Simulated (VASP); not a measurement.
Calculation: PBEsol GGA with spin-orbit coupling, VASP's PBE PAW potentials (set 64) (plane waves; VASP 6.6.1).

VASP ran on this input.

KPOINTS:
```
Automatic
0
G
  7 7 3
0 0 0
```

INCAR:
```
! general
SYSTEM        = TiAg
PREC          = Accurate
ENCUT         = 300
LREAL         = .False.   ! projection in real space or not
LASPH         = .True.   ! aspherical one-centre terms

! electronic loop
EDIFF         = 1E-6
NELM          = 100   ! most electronic steps
ALGO          = Normal
LMAXMIX       = 4   ! l cut-off of mixed one-centre charges

! smearing
ISMEAR        = 0   ! Gaussian
SIGMA         = 0.1

! functional
GGA           = PS
GGA_COMPAT    = .False.

! spin
MAGMOM        = 0.0 0.0 0.0 0.0 0.0 0.0 0.0 0.0 0.0 0.0 0.0 0.0
LSORBIT       = .True.
LNONCOLLINEAR = .True.

! ions
ISIF          = 2

! output
LWAVE         = .False.
LCHARG        = .False.
LORBIT        = 11
```

**POSCAR**
```
TiAg
1
    2.9038100000     0.0000000000     0.0000000000
    0.0000000000     2.9038100000     0.0000000000
    0.0000000000     0.0000000000     8.1327000000
Ti Ag
2 2
Direct
 -0.0112040000   0.4726100000   0.8854590000
  0.5369810000  -0.0280850000   0.1192820000
  0.0263290000   0.5287660000   0.3759620000
  0.4478940000   0.0267090000   0.6192980000
```

POTCAR, in this order: Ti_sv Ag (PBE.64 set). Program: vasp_ncl.

Problem. What will the output report for the number of irreducible k-points (NKPTS), largest plane-wave count, number of space-group operations, FFT grid (NGX, NGY, NGZ)?

Solution. 
- number of irreducible k-points (NKPTS): 147
- largest plane-wave count: 1636
- number of space-group operations: 1
- FFT grid (NGX, NGY, NGZ): 16 × 16 × 48

The structure comes from a computed database's TiAg entry; how it stands against other phases isn't given here. The cell was not relaxed at this level, atoms are displaced from their ideal sites. The k-mesh is coarse (spacing up to 0.31 per Å, 2π included), so the numbers may not be converged in it. The run is one of a series of settings (GGA_COMPAT = .FALSE., LNONCOLLINEAR = .TRUE., LSORBIT = .TRUE., MAGMOM = 0.0 0.0 0.0 0.0 0.0 0.0 0.0 0.0 0.0 0.0 0.0 0.0, program vasp_ncl against the base run), some of them coarse on purpose.
